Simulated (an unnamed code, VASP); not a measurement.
# InS in two plane-wave programs, part 2 of 3

Wanted: the spread between two codes on one cell, functional and k mesh. The cell is taken from a series of runs on this material, whose earlier steps may have relaxed, scaled, displaced or heated it; both programs get it as it stands.

VASP 6.6.1 and the unnamed code.

So far: Set-up; VASP: zone-centre phonons, PBEsol, pair 1.

**2. VASP: zone-centre phonons, PBEsol, pair 1 (continued)**

Level of this step: PBEsol; plane waves and PAW (In_d, S) (VASP).

Numbers of over 12 decimals in the logs are rounded to 6 here.

OUTCAR, selected parts (step 2):

```text
ion  position               nearest neighbor table
   1  0.335  0.671  0.368-   3 2.50   3 2.50   3 2.51   2 2.77
   2  0.335  0.671  0.285-   4 2.50   4 2.50   4 2.51   1 2.77
   3  0.665  0.329  0.404-   1 2.50   1 2.50   1 2.51
   4  0.665  0.329  0.249-   2 2.50   2 2.50   2 2.51

  LATTYP: Found a base centered orthorhombic cell.
 ALAT       =     3.7288751359
 B/A-ratio  =     1.7856193892
 C/A-ratio  =     9.0375780287

 Subroutine GETGRP returns: Found  4 space group operations
 (whereof  2 operations were pure point group operations)

The static configuration has the point symmetry C_1h.
 The point group associated with its full space group is C_2v.

 Found     25 irreducible k-points:

   k-points           NKPTS =     25   k-points in BZ     NKDIM =     25   number of bands    NBANDS=     25

   dimension x,y,z NGX =    28 NGY =   28 NGZ =  250
   dimension x,y,z NGXF=    56 NGYF=   56 NGZF=  500

   ENCUT  =  500.0 eV  36.75 Ry    6.06 a.u.   6.80  6.96 61.44*2*pi/ulx,y,z

   NELECT =      38.0000    total number of electrons

 k-points in reciprocal lattice and weights: Automatic mesh
   0.00000000  0.00000000  0.00000000       0.012
   0.11111111 -0.00000000  0.00000000       0.049
   0.22222222  0.00000000  0.00000000       0.049
   0.33333333  0.00000000  0.00000000       0.049
   0.44444444  0.00000000  0.00000000       0.049
   0.00000000  0.11111111  0.00000000       0.025
   0.11111111  0.11111111  0.00000000       0.049
   0.22222222  0.11111111  0.00000000       0.049
   0.33333333  0.11111111  0.00000000       0.049
[...]
0.00000000  0.44444444  0.00000000       0.025
   0.11111111  0.44444444  0.00000000       0.025

 average (electrostatic) potential at core
       1-103.9036       2-103.9036       3 -94.3957       4 -94.3957

  Total        1.5258063      0.4101195     -0.0341422      0.0000000      0.0000000      0.0000000
  in kB        5.8433987      1.5706395     -0.1307547      0.0000000      0.0000000      0.0000000
  external PRESSURE =       2.4277612 kB  Pullay stress =       0.0000000 kB

  energy-cutoff  :      500.00
  volume of cell :      418.35
      direct lattice vectors                 reciprocal lattice vectors
     3.728875136  0.000000000  0.000000000     0.268177390  0.150187319  0.000000000
    -1.864437568  3.329175871  0.000000000     0.000000000  0.300374639  0.000000000
     0.000000000  0.000000000 33.700000000     0.000000000  0.000000000  0.029673591

 POSITION                                       TOTAL-FORCE (eV/Angst)
 -----------------------------------------------------------------------------------
     -0.00000      2.23248     12.38704        -0.000000     -0.000070     -0.004706
     -0.00000      2.23248      9.61296        -0.000000     -0.000070      0.004706
      1.86444      1.09669     13.60812         0.000000      0.000070      0.003334
      1.86444      1.09669      8.39188         0.000000      0.000070     -0.003334
 -----------------------------------------------------------------------------------
    total drift:                                0.000001      0.000201     -0.000245

 Eigenvectors and eigenvalues of the dynamical matrix
 ----------------------------------------------------

   1 f  =    8.986546 THz    56.464133 2PiTHz  299.758906 cm-1    37.165351 meV
             X         Y         Z           dx          dy          dz
     -0.000000  2.232483 12.387044    -0.000000   -0.025146    0.403088
     -0.000000  2.232483  9.612956    -0.000000   -0.025146   -0.403088
      1.864438  1.096693 13.608121     0.000000    0.047923   -0.578438
      1.864438  1.096693  8.391879     0.000000    0.047923    0.578438

   2 f  =    8.736418 THz    54.892533 2PiTHz  291.415533 cm-1    36.130905 meV
             X         Y         Z           dx          dy          dz
     -0.000000  2.232483 12.387044    -0.000000   -0.027262    0.328978
     -0.000000  2.232483  9.612956     0.000000    0.027262    0.328978
      1.864438  1.096693 13.608121     0.000000    0.057031   -0.622718
      1.864438  1.096693  8.391879    -0.000000   -0.057031   -0.622718

   3 f  =    7.660063 THz    48.129598 2PiTHz  255.512214 cm-1    31.679463 meV
             X         Y         Z           dx          dy          dz
     -0.000000  2.232483 12.387044     0.000000    0.328838    0.032697
     -0.000000  2.232483  9.612956     0.000000    0.328838   -0.032697
      1.864438  1.096693 13.608121    -0.000000   -0.623644   -0.043178
      1.864438  1.096693  8.391879    -0.000000   -0.623644    0.043178

   4 f  =    7.631091 THz    47.947560 2PiTHz  254.545805 cm-1    31.559643 meV
             X         Y         Z           dx          dy          dz
     -0.000000  2.232483 12.387044     0.330225   -0.000000   -0.000000
     -0.000000  2.232483  9.612956     0.330225   -0.000000    0.000000
      1.864438  1.096693 13.608121    -0.625261    0.000000    0.000000
      1.864438  1.096693  8.391879    -0.625261    0.000000   -0.000000

   5 f  =    7.599178 THz    47.747042 2PiTHz  253.481283 cm-1    31.427659 meV
             X         Y         Z           dx          dy          dz
     -0.000000  2.232483 12.387044     0.000000    0.307412    0.029538
     -0.000000  2.232483  9.612956    -0.000000   -0.307412    0.029538
      1.864438  1.096693 13.608121    -0.000000   -0.633642   -0.055885
      1.864438  1.096693  8.391879     0.000000    0.633642   -0.055885

   6 f  =    7.571235 THz    47.571473 2PiTHz  252.549218 cm-1    31.312098 meV
             X         Y         Z           dx          dy          dz
     -0.000000  2.232483 12.387044    -0.311086    0.000000    0.000000
     -0.000000  2.232483  9.612956     0.311086   -0.000000    0.000000
      1.864438  1.096693 13.608121     0.635000   -0.000000   -0.000000
      1.864438  1.096693  8.391879    -0.635000    0.000000   -0.000000

   7 f  =    4.048755 THz    25.439078 2PiTHz  135.051931 cm-1    16.744298 meV
             X         Y         Z           dx          dy          dz
     -0.000000  2.232483 12.387044     0.000000   -0.001325    0.580044
     -0.000000  2.232483  9.612956     0.000000   -0.001325   -0.580044
      1.864438  1.096693 13.608121    -0.000000    0.001714    0.404407
      1.864438  1.096693  8.391879    -0.000000    0.001714   -0.404407

   8 f  =    1.253744 THz     7.877505 2PiTHz   41.820395 cm-1     5.185066 meV
             X         Y         Z           dx          dy          dz
     -0.000000  2.232483 12.387044    -0.635000   -0.000000    0.000000
     -0.000000  2.232483  9.612956     0.635000    0.000000    0.000000
      1.864438  1.096693 13.608121    -0.311086   -0.000000   -0.000000
      1.864438  1.096693  8.391879     0.311086    0.000000   -0.000000

   9 f  =    1.249126 THz     7.848488 2PiTHz   41.666350 cm-1     5.165967 meV
             X         Y         Z           dx          dy          dz
     -0.000000  2.232483 12.387044    -0.000000    0.636203   -0.000670
     -0.000000  2.232483  9.612956     0.000000   -0.636203   -0.000670
      1.864438  1.096693 13.608121    -0.000000    0.308618    0.000058
      1.864438  1.096693  8.391879     0.000000   -0.308618    0.000058

  10 f/i=    0.001523 THz     0.009568 2PiTHz    0.050794 cm-1     0.006298 meV
             X         Y         Z           dx          dy          dz
     -0.000000  2.232483 12.387044     0.000000    0.000502    0.625221
     -0.000000  2.232483  9.612956     0.000000   -0.000502    0.625221
      1.864438  1.096693 13.608121     0.000000    0.000258    0.330301
      1.864438  1.096693  8.391879     0.000000   -0.000258    0.330301

  11 f/i=    0.001924 THz     0.012089 2PiTHz    0.064178 cm-1     0.007957 meV
             X         Y         Z           dx          dy          dz
     -0.000000  2.232483 12.387044     0.625261   -0.000000   -0.000000
     -0.000000  2.232483  9.612956     0.625261   -0.000000   -0.000000
      1.864438  1.096693 13.608121     0.330225   -0.000000   -0.000000
      1.864438  1.096693  8.391879     0.330225   -0.000000   -0.000000

  12 f/i=    0.007614 THz     0.047841 2PiTHz    0.253977 cm-1     0.031489 meV
             X         Y         Z           dx          dy          dz
     -0.000000  2.232483 12.387044     0.000000    0.625485    0.000244
     -0.000000  2.232483  9.612956     0.000000    0.625485   -0.000244
      1.864438  1.096693 13.608121     0.000000    0.329801    0.000302
      1.864438  1.096693  8.391879     0.000000    0.329801   -0.000302

 ELASTIC MODULI CONTR FROM IONIC RELAXATION (kBar)
 Direction    XX          YY          ZZ          XY          YZ          ZX
 --------------------------------------------------------------------------------
 XX        -102.8672    -42.2412    -77.8864     -0.0000     -0.0000     -0.0000
 YY         -42.2412   -101.1761    -80.6279     -0.0000      0.0000      0.0000
 ZZ         -77.8864    -80.6279   -259.3509     -0.0000      0.0000      0.0000
 XY          -0.0000     -0.0000     -0.0000    -32.1377     -0.0000      0.0000
 YZ           0.0000     -0.0000      0.0000     -0.0000    -91.1728     -0.0000
 ZX          -0.0000      0.0000      0.0000     -0.0000     -0.0000   -105.2311
 --------------------------------------------------------------------------------
```

The PAW data sets were made with PBE, which is usual practice but a small mismatch for other functionals.

**3. The unnamed code: zone-centre phonons, PBEsol, pair 1**

The unnamed code runs on its PAW soft_1 files.

The same cell, functional and mesh now go to the unnamed code, which takes its cutoff from its data sets.

Input file input.yaml:

```yaml
crystal:
  lattice:
    - [3.7288751359, 0.0, 0.0]
    - [-1.8644375679, 3.3291758713, 0.0]
    - [0.0, 0.0, 33.7]
  atoms:
    - { symbol: In, position: [0.3352905659, 0.6705811319, 0.3675680788] }
    - { symbol: In, position: [0.3352905659, 0.6705811319, 0.2852509123] }
    - { symbol: S, position: [0.6647094341, 0.3294188681, 0.4038018103] }
    - { symbol: S, position: [0.6647094341, 0.3294188681, 0.2490171808] }
  periodic: [true, true, false]
kpoints:
  mp_grid: { grid: [9, 9, 1] }
hamiltonian:
  xc: pbesol
  pseudopotentials: { kind: paw, paw: { folder: soft_1 }, xc_functional: pbe }
scf:
  occupations: { method: fixed }
output:
  eigenvalues: true
phonons:
  method: dfpt
```

On the command line:

```console
dft run input.yaml --threads 4 --pin off --max-ram 16384MiB --backend cpu --events-out ev --progress --plain --runs-dir out
```

The log of the run:

```text
Warning: crystal.symmetry: narrowed to the stabiliser of the run's FFT grids — unitary ops 4 → 2. A phonons.method: dfpt run fills in the rows of the dynamical matrix that it does not solve by its symmetry operations, which is exact only for operations that map its FFT grids onto themselves: filled in by any other, the frequencies could depend on the order in which like atoms are typed, or, by more than the grids' own error, on where the crystal sits among the grids' points. Excluded: 2 operations. The run can therefore solve more perturbations, solve them on more k-points, or both, and cost more. [rest of the remark cut]
Engine: dft, aarch64-unknown-linux-gnu
Pseudopotentials: kind: paw
Pseudopotential: In, paw, valence charge 13, recommended cutoff 420 eV (normal), soft_1/In.paw
Pseudopotential: S, paw, valence charge 6, recommended cutoff 420 eV (normal), soft_1/S.paw
Functional definition: PBEsol
  exchange = pbesol_x
  correlation = pbesol_c
Crystal: 4 atoms, lattice volume = 418.355 Å³
Basis set: ecut = 420 eV, 8189 PW (Γ), exchange–correlation on 54×54×480 points (8 copies of the dense FFT grid, shifted against one another)
Bands: 23, of which v1, the nominal top of the filled ones, is band 19 counted from 1 (18 counted from 0)
Symmetry: 4 space group operations
k-points: 25 of 81 (irreducible under 2 space group operations, time reversal used)
Non-local potential: In, projectors of the file, l = 0: 2, l = 1: 2, l = 2: 2, l = 3: 1
Non-local potential: S, projectors of the file, l = 0: 2, l = 1: 2, l = 2: 1
PAW form: soft (Blöchl's): semilocal exchange-correlation on the pseudo side does not see the compensation charge
PAW frozen core: In, regenerated for the run's functional, and the local potential with it (the file was generated under x = pbe(κ = 0.804, μ = 0.219515), c = pbe(β = 0.066725))
PAW frozen core: S, regenerated for the run's functional, and the local potential with it (the file was generated under x = pbe(κ = 0.804, μ = 0.219515), c = pbe(β = 0.066725))
PAW one-centre angular grid: In, 590 points (default); XC on 64 Gauss nodes
PAW one-centre angular grid: S, 110 points (default); XC on 64 Gauss nodes
Initial density: superposition of atomic densities (neutral atoms: chi_scale 0, normalization atom)
Initial wavefunctions: pseudopotential atomic-orbital guess
Functional: x = pbesol(κ = 0.804, μ = 0.123457), c = pbesol(β = 0.046)
SCF iter   1: F=—  HF=-12823.514694 eV  |F-HF|=—  |Δ(HF+E_count)|=         —  Δρ=1.81e-2  dr2=2.71e0  ethr=3.10e-3  ⟨swp⟩=7.3  Hψ=3296  notcnv=0  defer=50
preconditioner: auto → Resta (q_TF=auto, 1.829 Å⁻¹)  ε∞=1.7  [insulator: Δε(μ)=2.250 eV  Ē_g=13.104 eV  n_scr=18 (ndim 8)  ℏωp=11.2 eV  f_vac=0.729  ε∞_Penn≈1.7  vacuum switching on, ρ_ref=1.2e-2 e/Å³]
SCF iter   2: F=—  HF=-12822.912786 eV  |F-HF|=—  |Δ(HF+E_count)|=   6.02e-1  Δρ=9.43e-3  dr2=8.16e-1  ethr=3.10e-3  ⟨swp⟩=5.0  Hψ=1754  notcnv=0  defer=49
SCF iter   3: F=—  HF=-12822.795986 eV  |F-HF|=—  |Δ(HF+E_count)|=   1.17e-1  Δρ=4.88e-3  dr2=1.24e-1  ethr=2.15e-3  ⟨swp⟩=4.6  Hψ=1349  notcnv=0  defer=50
SCF iter   4: F=—  HF=-12822.780668 eV  |F-HF|=—  |Δ(HF+E_count)|=   1.53e-2  Δρ=1.99e-3  dr2=1.52e-2  ethr=3.28e-4  ⟨swp⟩=3.6  Hψ=1153  notcnv=0  defer=50
SCF iter   5: F=—  HF=-12822.779442 eV  |F-HF|=—  |Δ(HF+E_count)|=   1.23e-3  Δρ=3.54e-4  dr2=5.93e-4  ethr=4.00e-5  ⟨swp⟩=3.6  Hψ=1172  notcnv=0  defer=50
SCF iter   6: F=—  HF=-12822.779484 eV  |F-HF|=—  |Δ(HF+E_count)|=   4.20e-5  Δρ=6.31e-5  dr2=1.30e-5  ethr=1.56e-6  ⟨swp⟩=3.1  Hψ=1489  notcnv=0  defer=50
SCF iter   7: F=—  HF=-12822.779494 eV  |F-HF|=—  |Δ(HF+E_count)|=   1.06e-5  Δρ=1.53e-5  dr2=2.31e-6  ethr=3.42e-8  ⟨swp⟩=3.6  Hψ=1297  notcnv=0  defer=50
SCF iter   8: F=—  HF=-12822.779526 eV  |F-HF|=—  |Δ(HF+E_count)|=   3.22e-5  Δρ=4.57e-6  dr2=1.89e-7  ethr=6.09e-9  ⟨swp⟩=3.0  Hψ=1060  notcnv=0  defer=50
SCF iter   9: F=—  HF=-12822.779526 eV  |F-HF|=—  |Δ(HF+E_count)|=   2.50e-8  Δρ=7.01e-7  dr2=5.94e-9  ethr=4.97e-10  ⟨swp⟩=3.1  Hψ=1292  notcnv=0  defer=49
SCF iter  10: F=-12822.779526 eV  HF=-12822.779526 eV  |F-HF|=7.46e-11  |Δ(HF+E_count)|=   1.13e-9  Δρ=1.09e-7  dr2=3.86e-11  ethr=1.00e-12  ⟨swp⟩=21.2  Hψ=7887  notcnv=0
SCF 1 converged in 10 iterations: F = -12822.779526 eV  dr2 = 3.86e-11
  greatest PAW one-centre occupation: 0.982 electrons in one spin orbital (limit 2), on the In atom at site 1 (counted from 0), in its partial waves of l = 2
DFPT response loops at Γ: preconditioner auto → none (the input reference at scf.mixing.eps_inf says where Resta's filter doesn't serve); β = 0.50; Broyden in place of MSR1
SCF converged after 10 iterations
Free energy (F): -12822.779526 eV
Harris-Foulkes:  -12822.779526 eV  (|F-HF|=7.46e-11)
Internal energy: -12822.779526 eV  (E = F + TS)
E sigma→0 (E₀):  -12822.779526 eV
Fermi energy:    -6.493787 eV
--- Per-component energies (eV) ---
  E_band       = -596.942700
  E_kinetic    = 648.755439
  E_local      = -67912.495968  (includes V_loc(G=0)·N_el)
  E_nonlocal   = 726.939366
  E_hartree    = 33429.175455
  E_xc         = -458.466499
  E_vxc        = -343.210434  (∫ρ·V_xc dr)
  E_paw        = -9461.532305  (= ΣΔE_a)
  E_vpaw       = -575.282168  (= ΣTr[D̂ρ^β])
  E_aug_tail   = 0.000282  (compensation charges beyond the density's cutoff)
  E_ewald      = 30204.248999
  E_core_change = 0.595706  (= ΣΔE_core)
  E_smearing   = -0.000000  (= −TS)
  E_closure    = -0.000000  (closes the sum)
  Σ components = -12822.779526   (vs F -12822.779526, Δ=0.00e0)
--- Band table (eV; the first three rows and the last of 25) ---
  k-point 0: bands = [... 15 lower, -7.0319, -6.9038, -6.8467, -6.6211, -4.3769, -2.9656, -0.6704, -0.4422]
  k-point 1: bands = [... 15 lower, -7.6413, -7.0435, -6.9714, -6.5632, -3.8635, -2.3300, -1.4124, -0.3356]
  k-point 2: bands = [... 15 lower, -8.3480, -7.3681, -7.2626, -6.5478, -3.2539, -2.7575, -1.1837, -1.0476]
  k-point 24: bands = [... 15 lower, -8.8783, -8.6585, -8.0981, -6.7824, -3.3127, -2.9052, -1.9626, -0.9897]
--- Phonons (Γ-DFPT): 12 representative perturbations + reference, on 25 of 81 k-points (Σ response iterations 44) ---
  ASR residual: 1.229e-4 → 0.000e0 eV/Å²; symmetrization residual: 4.884e-6 eV/Å²
  The last average, over the group as it would stand without the narrowing to the FFT grids, took up to 1.887e-6 eV/Å² of the zone centre's force constants
  ASR residual per site (eV/Å²): 2.61e-5 2.51e-5 1.23e-4 1.13e-4
  Γ frequencies (cm⁻¹): 0.00 0.00 0.00 41.73 42.55 135.67 253.74 254.63 255.77 256.76 291.76 299.55
  non-analytic LO–TO correction: not included (Born effective charges unavailable; polar crystals: no LO–TO splitting at Γ)
```

Elapsed: 96 s, on 4 threads of Arm Neoverse V1, shared host; peak memory 1.4 GiB.

The column dr2 measures how far the density is from self-consistency, as an energy; F and HF (Harris–Foulkes) agree once it is small.

**4. Side by side**

Known differences besides the potentials themselves: fixed occupations in the unnamed code, narrow Gaussian smearing in VASP; the unnamed code cuts the interaction across the vacuum, VASP repeats the sheet without a dipole correction; the cutoff is 420 eV in the unnamed code and 500 eV in VASP; the unnamed code makes its cores anew for this functional, VASP keeps those of its PBE data sets. Total energies have different zeros and are not compared.

The two programs side by side:

```csv
quantity,unnamed code,VASP,difference
optical mode 1 (cm⁻¹),41.7,41.7,+0.1
optical mode 2 (cm⁻¹),42.5,41.8,+0.7
optical mode 3 (cm⁻¹),135.7,135.1,+0.46 %
optical mode 4 (cm⁻¹),253.7,252.5,+0.47 %
optical mode 5 (cm⁻¹),254.6,253.5,+0.45 %
optical mode 6 (cm⁻¹),255.8,254.5,+0.48 %
optical mode 7 (cm⁻¹),256.8,255.5,+0.49 %
optical mode 8 (cm⁻¹),291.8,291.4,+0.12 %
optical mode 9 (cm⁻¹),299.6,299.8,-0.07 %
```

Modes are paired by rising frequency, not by their patterns, so a pair may set unlike modes beside each other; they are those without the splitting of longitudinal modes. Where the cell holds vacuum, a pressure given here is an average over it and none of the material.

(Continued in part 3 of 3.)

[Lines on the potential files, build, host, timing and source positions are cut from VASP's logs without a mark.]

[Logs are printed without paths, hosts, clocks, repeated set-up lines and the standing remarks that a program may print on its own settings, such as how far it seeks lower states.]

[Hosts, paths, dates, database ids (printed as entryN), source tags and the programs' standing remarks are cut or masked in the printed files.]

[VASP runs that did not converge can be left out without a line of their own.]
